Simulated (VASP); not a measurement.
Computed with PBE GGA, VASP's PBE PAW potentials (set 64) (plane waves; VASP).

VASP input:

### INCAR
```
ALGO = Normal
EDIFF = 1E-6
ENCUT = 600
GGA = PE
ISIF = 2
ISMEAR = -1
LASPH = T
LCHARG = F
LMAXMIX = 6
LREAL = F
LWAVE = F
NELM = 100
PREC = Accurate
SIGMA = 0.1
SYSTEM = HfSi2
```

### POSCAR
```
HfSi2
1
    1.8390710000    -7.3586900000     0.0000000000
    1.8390710000     7.3586900000     0.0000000000
    0.0000000000     0.0000000000     3.6799880000
Hf Si
2 4
Direct
  0.8942600000   0.1057400000   0.2500000000
  0.1057400000   0.8942600000   0.7500000000
  0.2502100000   0.7497900000   0.2500000000
  0.7497900000   0.2502100000   0.7500000000
  0.4471700000   0.5528300000   0.7500000000
  0.5528300000   0.4471700000   0.2500000000
```

### KPOINTS
```
Automatic mesh
0
Gamma
6 6 6
0 0 0
```

POTCAR, in this order: Hf_pv Si (PBE.64 set). Program: vasp_std.

Unless said otherwise, spin-orbit coupling is left out, though it shifts the bands of the heavy elements here.

Question: Predict the energy per atom (σ→0), pressure, band gap (on the k-mesh).

Answer: 
- energy per atom (σ→0) = -7.486 eV/atom
- band gap (on the k-mesh) = none (metal, semimetal or under 0.01 eV)
- pressure = -1.35 GPa

File OSZICAR:
```
...
DAV:   7    -0.449926826000E+02    0.65421E-01   -0.13547E+00  2750   0.619E+00    0.386E+00
DAV:   8    -0.449396712622E+02    0.53011E-01   -0.35175E-01  2708   0.285E+00    0.107E+00
DAV:   9    -0.449409597291E+02   -0.12885E-02   -0.21948E-02  2876   0.815E-01    0.635E-01
DAV:  10    -0.449404440779E+02    0.51565E-03   -0.32529E-03  2786   0.244E-01    0.369E-01
DAV:  11    -0.449404495045E+02   -0.54265E-05   -0.20593E-04  2876   0.784E-02    0.531E-02
DAV:  12    -0.449404470229E+02    0.24815E-05   -0.99094E-06  2920   0.179E-02    0.100E-02
DAV:  13    -0.449404465072E+02    0.51575E-06   -0.24546E-06  2282   0.908E-03
   1 F= -.44940447E+02 E0= -.44913839E+02  d E =-.532149E-01
```

The structure comes from a computed database's HfSi2 entry; how it stands against other phases isn't given here. The cell was not relaxed at this level. The run is one of a series of settings (ENCUT = 600 against the base run), some of them coarse on purpose.
